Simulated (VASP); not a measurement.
```yaml
crystal:
  lattice:
    - [0.00000, 2.99370, 2.99370]
    - [2.99370, 0.00000, 2.99370]
    - [2.99370, 2.99370, 0.00000]
  atoms:
    - { symbol: In, position: [0.00000, 0.00000, 0.00000] }
    - { symbol: P, position: [0.25000, 0.25000, 0.25000] }
```

The base run (VASP): PBE GGA, plane waves, VASP's PBE PAW potentials (set 64). Numerical set-up: 400 eV cut-off, 7×7×7 Γ-centred mesh, Gaussian smearing of 0.050 eV, potentials In_d P.

One setting is varied; ΔE counts from the base run. The base run took about 6 core-seconds. Costs are core time on shared hosts, one run each; read them as rough ratios.

```tsv
setting	cost over the base run	electronic steps	ΔE (meV/atom)
AMIX = 1.0, BMIX = 3.0, IMIX = 4	within a factor of 2	13	0.0
base run	reference	13	0.0
AMIX = 0.6, BMIX = 1.0, IMIX = 1	within a factor of 2	16	0.0
AMIX = 0.05, BMIX = 1.0, IMIX = 4	within a factor of 2	15	0.0
AMIX = 0.2, BMIX = 0.0001, IMIX = 1	about 3 times	30	0.0
AMIX = 0.05, BMIX = 3.0, IMIX = 1	___	___	___
```

**Question.** What belongs in the gaps?

**Answer.** 
- AMIX = 0.05, BMIX = 3.0, IMIX = 1, cost over the base run: about 7 times
- AMIX = 0.05, BMIX = 3.0, IMIX = 1, electronic steps: 96
- AMIX = 0.05, BMIX = 3.0, IMIX = 1, ΔE (meV/atom): 1.1

Mixing doesn't change the self-consistent energy. This ΔE is a convergence error: with such strongly damped mixing, the energy changes so little per step that the run stopped before the density was self-consistent.

Left out are runs that failed, have no time on record or changed the cell.

The compound is InP in the zinc blende structure. The cell was not relaxed at this level.
